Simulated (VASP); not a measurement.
Output of a VASP run:

File OSZICAR:
```
       N       E                     dE             d eps       ncg     rms          rms(c)
DAV:   1     0.129063965283E+03    0.12906E+03   -0.10270E+04  5758   0.113E+03
DAV:   2    -0.204935200076E+02   -0.14956E+03   -0.14823E+03  7287   0.291E+02
DAV:   3    -0.259876056269E+02   -0.54941E+01   -0.54673E+01  7666   0.560E+01
DAV:   4    -0.260493092183E+02   -0.61704E-01   -0.61666E-01  7464   0.649E+00
DAV:   5    -0.260506126663E+02   -0.13034E-02   -0.13031E-02  7929   0.855E-01    0.203E+01
DAV:   6    -0.247859594628E+02    0.12647E+01   -0.60602E+00  6990   0.164E+01    0.105E+01
DAV:   7    -0.246598966080E+02    0.12606E+00   -0.84194E-01  6931   0.559E+00    0.404E+00
DAV:   8    -0.246432900552E+02    0.16607E-01   -0.14585E-01  7443   0.274E+00    0.946E-01
DAV:   9    -0.246409052884E+02    0.23848E-02   -0.66976E-03  7128   0.638E-01    0.405E-01
DAV:  10    -0.246405167485E+02    0.38854E-03   -0.39398E-03  7378   0.431E-01    0.682E-02
DAV:  11    -0.246405469763E+02   -0.30228E-04   -0.32399E-04  6804   0.124E-01    0.314E-02
DAV:  12    -0.246405575937E+02   -0.10617E-04   -0.61729E-05  7595   0.615E-02    0.141E-02
DAV:  13    -0.246405583926E+02   -0.79894E-06   -0.17148E-05  7203   0.312E-02    0.467E-03
DAV:  14    -0.246405588568E+02   -0.46419E-06   -0.11135E-06  7588   0.823E-03    0.277E-03
DAV:  15    -0.246405587542E+02    0.10260E-06   -0.78243E-08  5329   0.202E-03    0.121E-03
DAV:  16    -0.246405587288E+02    0.25424E-07   -0.11361E-08  4046   0.801E-04
   1 F= -.24640559E+02 E0= -.24640559E+02  d E =0.000000E+00
```

### OUTCAR
```
------------------------ aborting loop because EDIFF is reached ----------------------------------------
  FORCE on cell =-STRESS in cart. coord.  units (eV):
  Direction    XX          YY          ZZ          XY          YZ          ZX
  --------------------------------------------------------------------------------------
  Total       -0.0422681     -0.0422681     -0.0755207      0.0000000      0.0000000      0.0000000
  in kB       -1.1784046     -1.1784043     -2.1054643      0.0000000      0.0000000      0.0000000
  external PRESSURE =      -1.4874244 kB  Pullay stress =       0.0000000 kB
  volume of cell :       57.47
      direct lattice vectors                 reciprocal lattice vectors
     1.647233120  0.951030368  6.114037529     0.303539307  0.175248522  0.054519347
    -1.647233120  0.951030368  6.114037529    -0.303539307  0.175248522  0.054519347
     0.000000000 -1.902060736  6.114037529     0.000000000 -0.350497045  0.054519347
  FREE ENERGIE OF THE ION-ELECTRON SYSTEM (eV)
  ---------------------------------------------------
  free  energy   TOTEN  =       -24.6405587288 eV

  energy  without entropy=      -24.6405587288  energy(sigma->0) =      -24.64055873

 total charge

# of ion       s       p       d       tot
------------------------------------------
    1        0.301   6.224   2.335   8.860
    2        1.347   2.362   0.000   3.709
    3        1.347   2.362   0.000   3.709
--------------------------------------------------
tot          2.995  10.947   2.335  16.278

 Electric field gradients after diagonalization (V/A^2)
 (convention: |V_zz| > |V_xx| > |V_yy|)
----------------------------------------------------------------------
 ion       V_xx      V_yy      V_zz     asymmetry (V_yy - V_xx)/ V_zz
----------------------------------------------------------------------
   1      76.356    76.348  -152.705       0.000
   2      17.624    17.624   -35.249       0.000
   3      17.121    17.121   -34.242       0.000
```
(Selected blocks of OUTCAR.)

POSCAR:
```
TaS2
1
    1.6472331204     0.9510303677     6.1140375286
   -1.6472331204     0.9510303677     6.1140375286
   -0.0000000000    -1.9020607355     6.1140375286
Ta S
1 2
Direct
  0.0000505231   0.0000505231   0.0000505231
  0.7517742281   0.7517742281   0.7517742281
  0.5814752488   0.5814752488   0.5814752488
```

Problem. Reconstruct the remaining input files.

Solution. One answer among several that fit: the input of the run itself, PBEsol GGA, plane waves, VASP's PBE PAW potentials (set 64).

### KPOINTS
```
Automatic mesh
0
Gamma
12 12 12
0 0 0
```

### INCAR
```
! general
SYSTEM =TaS2
PREC   =Accurate
ENCUT  =400
LREAL  =.FALSE.
LASPH  =.TRUE.

! electronic loop
EDIFF  =1E-7
NELM   =100
ALGO   =Normal
LMAXMIX=6

! smearing
ISMEAR =-5

! functional
GGA    =PS

! ions
ISIF   =2

! output
LWAVE  =.FALSE.
LCHARG =.TRUE.
LORBIT =11
NEDOS  =601

! other
LEFG   =.TRUE.
```

POTCAR, in this order: Ta_pv S (PBE.64 set). Program: vasp_std.

Without a dispersion term in the relaxation, distances and binding between the weakly bound layers, chains or molecules are unreliable, and so is what depends on them. For a metal the tetrahedron method with Blöchl corrections gives inexact stress and forces.

The structure was generated: TaS2 was put into the 3R-MoS2 type (R3m), which need not be its known phase. It was relaxed first, which changed the volume by +5 %. The electron count is odd and the run is not spin-polarised, which forces a metal.
